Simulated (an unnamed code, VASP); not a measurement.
# Cross-check of Pt16Cl (Cl/Pt(100)) between VASP and the unnamed code

One calculation is typed for both programs; each brings its own data sets. How far apart do they land? Of the first pair: The structure shown is the start of the unnamed-code relaxation below; VASP solves that cell, so the two are compared at the walk's first step.

Main program and level: unnamed code; plane waves, with VASP 6.6.1 beside it; PBE.

## 1. Starting point

The cell holds 17 atoms: 16 Pt and 1 Cl. Its edges and angles: a = 5.544 Å, b = 5.544 Å, c = 23.430 Å, α = 90.0°, β = 90.0°, γ = 90.0°. Vacuum lies along c.

## 2. The unnamed code: relaxation, PBE

The unnamed code runs on its PAW soft_1 files.

The two programs are compared at the cell with which this relaxation starts, whose forces are those of its first step.

Contents of input.yaml:

```yaml
crystal:
  lattice:
    - [5.5437171645, 0.0, 0.0]
    - [0.0, 5.5437171645, 0.0]
    - [0.0, 0.0, 23.4302906179]
  atoms:
    - { symbol: Pt, position: [0.25, 0.25, 0.3414383599] }
    - { symbol: Pt, position: [0.0, 0.0, 0.425090758] }
    - { symbol: Pt, position: [0.25, 0.25, 0.5087431562] }
    - { symbol: Pt, position: [0.0, 0.0, 0.5923955544] }
    - { symbol: Pt, position: [0.25, 0.75, 0.3414383599] }
    - { symbol: Pt, position: [0.0, 0.5, 0.425090758] }
    - { symbol: Pt, position: [0.25, 0.75, 0.5087431562] }
    - { symbol: Pt, position: [0.0, 0.5, 0.5923955544] }
    - { symbol: Pt, position: [0.75, 0.25, 0.3414383599] }
    - { symbol: Pt, position: [0.5, 0.0, 0.425090758] }
    - { symbol: Pt, position: [0.75, 0.25, 0.5087431562] }
    - { symbol: Pt, position: [0.5, 0.0, 0.5923955544] }
    - { symbol: Pt, position: [0.75, 0.75, 0.3414383599] }
    - { symbol: Pt, position: [0.5, 0.5, 0.425090758] }
    - { symbol: Pt, position: [0.75, 0.75, 0.5087431562] }
    - { symbol: Pt, position: [0.5, 0.5, 0.5923955544] }
    - { symbol: Cl, position: [0.25, 0.25, 0.6585616401] }
kpoints:
  mp_grid: { grid: [6, 6, 1] }
hamiltonian:
  xc: pbe
  pseudopotentials: { kind: paw, paw: { folder: soft_1 } }
scf:
  occupations: { method: fermi_dirac, width: 0.1 }
efield:
  axis: 3
  dipole_correction: true
  ramp_width: 0.05
relax:
  f_tol: 0.02
  max_steps: 60
  constraints: [{ sites: [0, 1, 4, 5, 8, 9, 12, 13] }]
output:
  write_potential: true
  write_density: true
  volumetric_format: npy
```

On the command line:

```console
> dft run input.yaml --threads 4 --pin off --max-ram 8192MiB --backend cpu --events-out ev --progress --plain --runs-dir out
```

Numbers of over 12 decimals in the logs are rounded to 6 here.

What it wrote:

```text
Engine: dft, aarch64-unknown-linux-gnu
Pseudopotentials: kind: paw
Pseudopotential: Pt, paw, valence charge 18, recommended cutoff 420 eV (normal), soft_1/Pt.paw
Pseudopotential: Cl, paw, valence charge 7, recommended cutoff 420 eV (normal), soft_1/Cl.paw
Functional definition: PBE
  parameter kappa = 0.804
  parameter beta = 0.066725
  exchange = pbe_x(kappa = kappa, mu = beta*pi^2/3)
  correlation = pbe_c(beta = beta)
Crystal: 17 atoms, lattice volume = 720.078 Å³
Basis set: ecut = 420 eV, 14115 PW (Γ), exchange–correlation on 80×80×320 points (8 copies of the dense FFT grid, shifted against one another)
Bands: 177, of which v1, the nominal top of the filled ones, is band 148 counted from 1 (147 counted from 0)
Symmetry: 8 space group operations
Space group: P4mm (ITA 99), of the structure as read, at distance tolerance 9.0e-5 Å
k-points: 10 of 36
Non-local potential: Pt, projectors of the file, l = 0: 3, l = 1: 2, l = 2: 2, l = 3: 1
Non-local potential: Cl, projectors of the file, l = 0: 2, l = 1: 2, l = 2: 1
PAW form: soft (Blöchl's): semilocal exchange-correlation on the pseudo side does not see the compensation charge
PAW one-centre angular grid: Pt, 590 points (default); XC on 64 Gauss nodes
PAW one-centre angular grid: Cl, 110 points (default); XC on 64 Gauss nodes
Initial density: superposition of atomic densities (neutral atoms: chi_scale 0, normalization atom)
Initial wavefunctions: pseudopotential atomic-orbital guess
Functional: x = pbe(κ = 0.804, μ = 0.219515), c = pbe(β = 0.066725)
SCF iter   1: F=—  HF=-201474.560512 eV  |F-HF|=—  |Δ(HF+E_count)|=         —  Δρ=5.13e-2  dr2=2.63e1  ethr=3.10e-3  p=-0.000 e·Å  D=-1.46e-6 V/Å  ΔV_dip=0.00 eV  dr2_dipole=2.03e0  V_vac-E_F(+/−)=4.63/4.63 eV  ⟨swp⟩=7.7  Hψ=7542  notcnv=0  defer=54
efield: sawtooth ramp at fractional position 0.9750 (placed from the atoms, in the widest stretch of the axis that holds none; the zero of the levels goes with the place), width 0.0500; the density the first Hamiltonian is built on has a dipole p = -0.000 e·Å; the dipole correction subtracts the counter field D = -1.46e-6 V/Å, which shifts the + side's vacuum level by +0.00 eV against the − side's; the planar-averaged density in the ramp window peaks in size at 6.4e-6 e/Å³
preconditioner: auto → LDOS  [metal: Δε(μ)=0.023 eV  Ē_g=7.270 eV  σ=0.100 eV  W_gap=0.06  n_scr=148 (ndim 8)  ℏωp=17.9 eV  f_vac=0.585  D(μ)=26.72/eV (n_scr^D=222)  β→1.0]
SCF iter   2: F=—  HF=-201473.750826 eV  |F-HF|=—  |Δ(HF+E_count)|=   8.10e-1  Δρ=4.12e-2  dr2=1.64e1  ethr=3.10e-3  p=0.096 e·Å  D=2.42e-2 V/Å  ΔV_dip=-0.57 eV  dr2_dipole=1.11e-1  V_vac-E_F(+/−)=4.97/5.53 eV  ⟨swp⟩=3.0  Hψ=4607  notcnv=0  defer=109
SCF iter   3: F=—  HF=-201469.459865 eV  |F-HF|=—  |Δ(HF+E_count)|=    4.29e0  Δρ=9.76e-3  dr2=1.58e0  ethr=3.10e-3  p=0.108 e·Å  D=2.71e-2 V/Å  ΔV_dip=-0.63 eV  dr2_dipole=7.92e-2  V_vac-E_F(+/−)=4.96/5.60 eV  ⟨swp⟩=2.2  Hψ=3497  notcnv=0  defer=132
SCF iter   4: F=—  HF=-201469.293454 eV  |F-HF|=—  |Δ(HF+E_count)|=   1.66e-1  Δρ=2.93e-3  dr2=4.50e-1  ethr=5.34e-4  p=0.102 e·Å  D=2.57e-2 V/Å  ΔV_dip=-0.60 eV  dr2_dipole=5.10e-3  V_vac-E_F(+/−)=4.94/5.55 eV  ⟨swp⟩=2.2  Hψ=2852  notcnv=0  defer=128
SCF iter   5: F=—  HF=-201469.259332 eV  |F-HF|=—  |Δ(HF+E_count)|=   3.41e-2  Δρ=1.51e-3  dr2=5.62e-2  ethr=1.53e-4  p=0.114 e·Å  D=2.85e-2 V/Å  ΔV_dip=-0.67 eV  dr2_dipole=1.76e-3  V_vac-E_F(+/−)=5.00/5.67 eV  ⟨swp⟩=2.1  Hψ=2405  notcnv=0  defer=128
SCF iter   6: F=—  HF=-201469.257049 eV  |F-HF|=—  |Δ(HF+E_count)|=   2.28e-3  Δρ=5.92e-4  dr2=7.37e-3  ethr=1.90e-5  p=0.109 e·Å  D=2.73e-2 V/Å  ΔV_dip=-0.64 eV  dr2_dipole=3.29e-4  V_vac-E_F(+/−)=5.02/5.66 eV  ⟨swp⟩=2.0  Hψ=2331  notcnv=0  defer=128
SCF iter   7: F=—  HF=-201469.256099 eV  |F-HF|=—  |Δ(HF+E_count)|=   9.50e-4  Δρ=2.66e-4  dr2=1.57e-3  ethr=2.50e-6  p=0.109 e·Å  D=2.73e-2 V/Å  ΔV_dip=-0.64 eV  dr2_dipole=8.19e-5  V_vac-E_F(+/−)=5.02/5.66 eV  ⟨swp⟩=2.0  Hψ=2517  notcnv=0  defer=128
SCF iter   8: F=—  HF=-201469.256117 eV  |F-HF|=—  |Δ(HF+E_count)|=   1.79e-5  Δρ=8.89e-5  dr2=1.67e-4  ethr=5.31e-7  p=0.108 e·Å  D=2.72e-2 V/Å  ΔV_dip=-0.64 eV  dr2_dipole=4.57e-6  V_vac-E_F(+/−)=5.02/5.66 eV  ⟨swp⟩=2.1  Hψ=2458  notcnv=0  defer=128
SCF iter   9: F=—  HF=-201469.256107 eV  |F-HF|=—  |Δ(HF+E_count)|=   9.71e-6  Δρ=4.12e-5  dr2=3.06e-5  ethr=5.68e-8  p=0.108 e·Å  D=2.72e-2 V/Å  ΔV_dip=-0.64 eV  dr2_dipole=1.13e-6  V_vac-E_F(+/−)=5.02/5.66 eV  ⟨swp⟩=2.0  Hψ=2470  notcnv=0  defer=128
SCF iter  10: F=—  HF=-201469.256107 eV  |F-HF|=—  |Δ(HF+E_count)|=   1.52e-7  Δρ=2.56e-5  dr2=1.20e-5  ethr=3.39e-9  p=0.108 e·Å  D=2.72e-2 V/Å  ΔV_dip=-0.64 eV  dr2_dipole=7.37e-7  V_vac-E_F(+/−)=5.02/5.66 eV  ⟨swp⟩=12.0  Hψ=15133  notcnv=0
[...]
atom   9  Pt     0.00000000     0.00000000    -0.01942990
  atom  10  Pt     0.06746194    -0.06746194     0.08628070
  atom  11  Pt    -0.00000000     0.00000000     0.00169548
  atom  12  Pt     0.00095313    -0.00095313    -0.00046586
  atom  13  Pt    -0.00000000     0.00000000    -0.02510254
  atom  14  Pt     0.06746194     0.06746194     0.08628070
  atom  15  Pt     0.00000000     0.00000000    -0.00154925
  atom  16  Pt     0.00095313     0.00095313    -0.00046586
  atom  17  Cl     0.00000000     0.00000000     0.00247820
  max |Σ_I F_I| component: 9.97e-6 eV/Å
--- Band table (eV; the first three rows and the last of 10) ---
  k-point 0: bands = [... 144 lower, 4.6087, 4.7169, 4.7169, 4.9678, 5.0345, 5.0384, 5.4846, 5.5645, ... 25 higher]
  k-point 1: bands = [... 144 lower, 4.4692, 4.5175, 4.5923, 4.6918, 4.7099, 4.7842, 5.0141, 5.1051, ... 25 higher]
  k-point 2: bands = [... 144 lower, 4.3847, 4.4307, 4.5027, 4.5252, 4.5983, 4.6584, 4.7113, 4.7600, ... 25 higher]
  k-point 9: bands = [... 144 lower, 3.5959, 3.9100, 3.9100, 4.3563, 4.5371, 4.5718, 4.5718, 4.5837, ... 25 higher]
--- Relaxed structure (7 steps of the walk, 7 accepted, 0 SCFs on fresh bases) ---
  F+E_penalty+E_count = -201469.49464819 eV   max|allowed force component| = 2.478e-3 eV/Å
  atoms:
    - { symbol: Pt, position: [0.25, 0.25, 0.341438] }
    - { symbol: Pt, position: [0.0, 0.0, 0.425091] }
    - { symbol: Pt, position: [0.25, 0.25, 0.510219] }
    - { symbol: Pt, position: [-0.00453906, -0.00453906, 0.596364] }
    - { symbol: Pt, position: [0.25, 0.750000, 0.341438] }
    - { symbol: Pt, position: [0.0, 0.5, 0.425091] }
    - { symbol: Pt, position: [0.25, 0.750000, 0.509616] }
    - { symbol: Pt, position: [-0.00453906, 0.504539, 0.596364] }
    - { symbol: Pt, position: [0.750000, 0.25, 0.341438] }
    - { symbol: Pt, position: [0.5, 0.0, 0.425091] }
    - { symbol: Pt, position: [0.750000, 0.25, 0.509616] }
    - { symbol: Pt, position: [0.504539, -0.00453906, 0.596364] }
    - { symbol: Pt, position: [0.750000, 0.750000, 0.341438] }
    - { symbol: Pt, position: [0.5, 0.5, 0.425091] }
    - { symbol: Pt, position: [0.750000, 0.750000, 0.514021] }
    - { symbol: Pt, position: [0.504539, 0.504539, 0.596364] }
    - { symbol: Cl, position: [0.25, 0.25, 0.667979] }
```

Run time: 3.2 min. Hardware: 4 threads of Arm Neoverse V2, shared host; peak memory 2.8 GiB.

In the SCF lines HF is the Harris–Foulkes energy and dr2 the Hartree energy of the density residual, in eV; the loop may stop once dr2 is under the threshold and the program's other checks hold. Hψ counts applications of the Hamiltonian.

## 3. VASP: single point, PBE, start cell, pair 1

The same cell, functional, mesh and smearing now go to VASP, with its own data sets.

Lines of VASP's logs that name or quote its potential files are left out.

Contents of INCAR:

```
SYSTEM = Pt16Cl
PREC = Accurate
ENCUT = 400
EDIFF = 1E-06
NELM = 120
ISMEAR = -1
SIGMA = 0.1
LREAL = .FALSE.
ALGO = Normal
GGA = PE
NBANDS = 103
LASPH = .TRUE.
LORBIT = 11
LWAVE = .FALSE.
LCHARG = .FALSE.
ISIF = 2
LDIPOL = .TRUE.
IDIPOL = 3
DIPOL = 0.5 0.5 0.478
LVHAR = .TRUE.
GGA_COMPAT = .FALSE.
NELMDL = -8
KPAR = 4
```

Contents of POSCAR:

```
Pt16Cl
1.0
    5.5437171645      0.0000000000      0.0000000000
    0.0000000000      5.5437171645      0.0000000000
    0.0000000000      0.0000000000     23.4302906179
Pt Cl
16 1
Direct
    0.2499999475      0.2499999475      0.3414383599
    0.9999999098      0.9999999098      0.4250907580
    0.2499999475      0.2499999475      0.5087431562
    0.9999999098      0.9999999098      0.5923955544
    0.2499999475      0.7499999475      0.3414383599
    0.9999999098      0.4999999852      0.4250907580
    0.2499999475      0.7499999475      0.5087431562
    0.9999999098      0.4999999852      0.5923955544
    0.7499999475      0.2499999475      0.3414383599
    0.4999999852      0.9999999098      0.4250907580
    0.7499999475      0.2499999475      0.5087431562
    0.4999999852      0.9999999098      0.5923955544
    0.7499999475      0.7499999475      0.3414383599
    0.4999999852      0.4999999852      0.4250907580
    0.7499999475      0.7499999475      0.5087431562
    0.4999999852      0.4999999852      0.5923955544
    0.2499999475      0.2499999475      0.6585616564
```

Contents of KPOINTS:

```
Automatic mesh
0
Gamma
6 6 1
0 0 0
```

PAW data sets: Pt and Cl (PBE family, release 64).

On the command line:

```console
> mpirun -np 4 vasp_std
```

What it wrote:

```text
[banner, memory and clock lines left out]
running    4 mpi-ranks, on    1 nodes
 distrk:  each k-point on    1 cores,    4 groups
 distr:  one band on    1 cores,    1 groups

 POSCAR found type information on POSCAR PtCl
 POSCAR found :  2 types and      17 ions
|                                                                             |
|               ----> ADVICE to this user running VASP <----                  |
|                                                                             |
|     You have a (more or less) 'large supercell' and for larger cells it     |
|     might be more efficient to use real-space projection operators.         |
|     Therefore, try LREAL= Auto in the INCAR file.                           |
|     Mind: For very accurate calculation, you might also keep the            |
|     reciprocal projection scheme (i.e. LREAL=.FALSE.).                      |
|                                                                             |

 LDA part: xc-table for (Slater+PW92), standard interpolation
 POSCAR, INCAR and KPOINTS ok, starting setup
 FFT: planning ... GRIDC
 FFT: planning ... GRID_SOFT
 FFT: planning ... GRID
 WAVECAR not read
 entering main loop
       N       E                     dE             d eps       ncg     rms          rms(c)
DAV:   1     0.104948676264E+04    0.10495E+04   -0.63873E+04  2060   0.112E+03
DAV:   2    -0.188088439543E+02   -0.10683E+04   -0.99203E+03  2537   0.258E+02
DAV:   3    -0.969450457062E+02   -0.78136E+02   -0.72099E+02  2416   0.659E+01
DAV:   4    -0.996876181297E+02   -0.27426E+01   -0.26920E+01  2483   0.125E+01
DAV:   5    -0.997729898565E+02   -0.85372E-01   -0.85239E-01  2625   0.221E+00
DAV:   6    -0.997762444150E+02   -0.32546E-02   -0.32538E-02  2682   0.400E-01
DAV:   7    -0.997763496487E+02   -0.10523E-03   -0.10520E-03  2697   0.698E-02
DAV:   8    -0.997763542494E+02   -0.46007E-05   -0.46004E-05  2522   0.132E-02    0.454E+01
DAV:   9    -0.104151199087E+03   -0.43748E+01   -0.24782E+01  2311   0.262E+01    0.438E+01
DAV:  10    -0.135208438843E+03   -0.31057E+02   -0.81742E+01  2811   0.614E+01    0.499E+01
DAV:  11    -0.123683259765E+03    0.11525E+02   -0.11348E+02  2600   0.508E+01    0.438E+01
DAV:  12    -0.103601673888E+03    0.20082E+02   -0.33617E+01  2359   0.276E+01    0.245E+01
DAV:  13    -0.102355070807E+03    0.12466E+01   -0.41786E+01  2282   0.291E+01    0.223E+01
DAV:  14    -0.954315996389E+02    0.69235E+01   -0.73153E+00  2344   0.158E+01    0.108E+01
[...]
DAV:  32    -0.938982026327E+02   -0.37281E-04   -0.50333E-06  1806   0.786E-03    0.410E-03
DAV:  33    -0.938982147185E+02   -0.12086E-04   -0.11369E-06  1612   0.307E-03    0.226E-03
DAV:  34    -0.938982216091E+02   -0.68907E-05   -0.49424E-07  1410   0.259E-03    0.150E-03
DAV:  35    -0.938982274990E+02   -0.58898E-05   -0.21818E-07  1370   0.133E-03    0.121E-03
DAV:  36    -0.938982336125E+02   -0.61135E-05   -0.16240E-07  1347   0.113E-03    0.940E-04
DAV:  37    -0.938982376832E+02   -0.40707E-05   -0.14012E-07  1334   0.679E-04    0.626E-04
DAV:  38    -0.938982392321E+02   -0.15489E-05   -0.54698E-08  1325   0.618E-04    0.219E-04
DAV:  39    -0.938982401547E+02   -0.92269E-06   -0.40624E-08  1326   0.328E-04
   1 F= -.93898240E+02 E0= -.93438733E+02  d E =-.919013E+00
```

OUTCAR, selected parts (step 3):

```text
ion  position               nearest neighbor table
   1  0.250  0.250  0.341-   5 2.77   9 2.77   5 2.77   9 2.77  10 2.77  14 2.77   6 2.77   2 2.77

  LATTYP: Found a simple tetragonal cell.
 ALAT       =     5.5437171645
 C/A-ratio  =     4.2264585156

 Subroutine GETGRP returns: Found  8 space group operations
 (whereof  2 operations were pure point group operations)

The static configuration has the point symmetry C_1h.
 The point group associated with its full space group is C_4v.

 Found     10 irreducible k-points:

   k-points           NKPTS =     10   k-points in BZ     NKDIM =     10   number of bands    NBANDS=    103

   dimension x,y,z NGX =    36 NGY =   36 NGZ =  160
   dimension x,y,z NGXF=    72 NGYF=   72 NGZF=  320

   ENCUT  =  400.0 eV  29.40 Ry    5.42 a.u.   9.04  9.04 38.21*2*pi/ulx,y,z

   NELECT =     167.0000    total number of electrons

 k-points in reciprocal lattice and weights: Automatic mesh
   0.00000000  0.00000000  0.00000000       0.028
   0.16666667  0.00000000  0.00000000       0.111
   0.33333333  0.00000000  0.00000000       0.111
   0.50000000  0.00000000  0.00000000       0.056
   0.16666667  0.16666667  0.00000000       0.111
   0.33333333  0.16666667  0.00000000       0.222
   0.50000000  0.16666667  0.00000000       0.111
   0.33333333  0.33333333  0.00000000       0.111
   0.50000000  0.33333333  0.00000000       0.111
   0.50000000  0.50000000  0.00000000       0.028

 dipolmoment           0.000000      0.000000     -0.109647 electrons x Angstroem

 average (electrostatic) potential at core
       1 -72.9614       2 -73.7411       3 -73.6528       4 -73.2464       5 -73.0329
       6 -73.7411       7 -73.6932       8 -73.2464       9 -73.0329      10 -73.7411
      11 -73.6932      12 -73.2464      13 -73.0333      14 -73.7411      15 -73.9280
      16 -73.2464      17 -97.2065

 E-fermi :   0.4645

 k-point     1 :       0.0000    0.0000    0.0000
  band No.  band energies     occupation
    ...
     77       0.3111      1.64546
     78       0.3458      1.53267
     79       0.3992      1.31552
     80       0.3992      1.31552
     81       0.5609      0.55226
     82       0.6900      0.18991
     83       0.6900      0.18991
     84       0.9248      0.01986
     85       0.9322      0.01845
     86       0.9519      0.01518
    ...

 k-point     2 :       0.1667    0.0000    0.0000
  band No.  band energies     occupation
    ...
     78       0.2471      1.79579
     79       0.3117      1.64368
     80       0.4201      1.21851
     81       0.4403      1.12076
     82       0.4749      0.94806
     83       0.6044      0.39606
     84       0.6057      0.39188
     85       0.6516      0.26699
     86       0.7655      0.09396
     87       0.9528      0.01504
    ...

 k-point     3 :       0.3333    0.0000    0.0000
  band No.  band energies     occupation
    ...
     80       0.2986      1.68033
     81       0.3547      1.49989
     82       0.3949      1.33462
     83       0.4602      1.02189
     84       0.4940      0.85376
     85       0.5791      0.48250
     86       0.6561      0.25678
     87       0.6620      0.24384
     88       0.7488      0.11015
     89       0.7662      0.09336
    ...

  Total       -0.1639176     -0.1639176      7.3326889     -0.0000000      0.0000000      0.0000000
  in kB       -0.3647173     -0.3647173     16.3152614     -0.0000000      0.0000000      0.0000000
  external PRESSURE =       5.1952756 kB  Pullay stress =       0.0000000 kB

  energy-cutoff  :      400.00
  volume of cell :      720.08
      direct lattice vectors                 reciprocal lattice vectors
     5.543717165  0.000000000  0.000000000     0.180384383  0.000000000  0.000000000
     0.000000000  5.543717165  0.000000000     0.000000000  0.180384383  0.000000000
     0.000000000  0.000000000 23.430290618     0.000000000  0.000000000  0.042679795

 POSITION                                       TOTAL-FORCE (eV/Angst)
 -----------------------------------------------------------------------------------
      1.38593      1.38593      8.00000        -0.000000     -0.000000     -0.239101
      5.54372      5.54372      9.96000         0.023554      0.023554     -0.234556
      1.38593      1.38593     11.92000        -0.000000     -0.000000     -0.542147
      5.54372      5.54372     13.88000        -0.669219     -0.669219      0.111675
      1.38593      4.15779      8.00000        -0.000000     -0.000000     -0.045053
      5.54372      2.77186      9.96000         0.023554     -0.023554     -0.234556
      1.38593      4.15779     11.92000         0.000000     -0.000000     -0.324776
      5.54372      2.77186     13.88000        -0.669219      0.669219      0.111675
      4.15779      1.38593      8.00000         0.000000     -0.000000     -0.045053
      2.77186      5.54372      9.96000        -0.023554      0.023554     -0.234556
      4.15779      1.38593     11.92000         0.000000     -0.000000     -0.324776
      2.77186      5.54372     13.88000         0.669219     -0.669219      0.111675
      4.15779      4.15779      8.00000         0.000000     -0.000000     -0.046541
      2.77186      2.77186      9.96000        -0.023554     -0.023554     -0.234556
      4.15779      4.15779     11.92000         0.000000     -0.000000      1.095088
      2.77186      2.77186     13.88000         0.669219      0.669219      0.111675
      1.38593      1.38593     15.43029        -0.000000     -0.000000      0.963885
 -----------------------------------------------------------------------------------
    total drift:                                0.000000      0.000000      0.000571

  FREE ENERGIE OF THE ION-ELECTRON SYSTEM (eV)
  ---------------------------------------------------
  free  energy   TOTEN  =       -93.8982401547 eV

  energy  without entropy=      -92.9792268268  energy(sigma->0) =      -93.43873349

 vacuum level on the upper side and lower side of the slab         5.476         6.122

 total charge
# of ion       s       p       d       tot
------------------------------------------
    1        0.631   0.409   8.043   9.083
    2        0.633   0.606   8.026   9.265
    3        0.630   0.599   8.060   9.289
    4        0.602   0.470   8.094   9.166
    5        0.624   0.413   8.037   9.074
    6        0.633   0.606   8.026   9.265
    7        0.633   0.604   8.042   9.278
    8        0.602   0.470   8.094   9.166
    9        0.624   0.413   8.037   9.074
   10        0.633   0.606   8.026   9.265
   11        0.633   0.604   8.042   9.278
   12        0.602   0.470   8.094   9.166
   13        0.625   0.412   8.037   9.074
   14        0.633   0.606   8.026   9.265
   15        0.639   0.629   7.999   9.267
   16        0.602   0.470   8.094   9.166
   17        1.605   3.379   0.000   4.984
--------------------------------------------------
tot         11.582  11.766 128.777 152.125

[... 3 further parts left out ...]
```

[end of part 1 of 2]

[Lines on the potential files, build, host, timing and source positions are cut from VASP's logs without a mark.]

[Logs are printed without paths, hosts, clocks, repeated set-up lines and the standing remarks that a program may print on its own settings, such as how far it seeks lower states.]

[Hosts, paths, dates, database ids (printed as entryN), source tags and the programs' standing remarks are cut or masked in the printed files.]

[VASP runs that did not converge can be left out without a line of their own.]
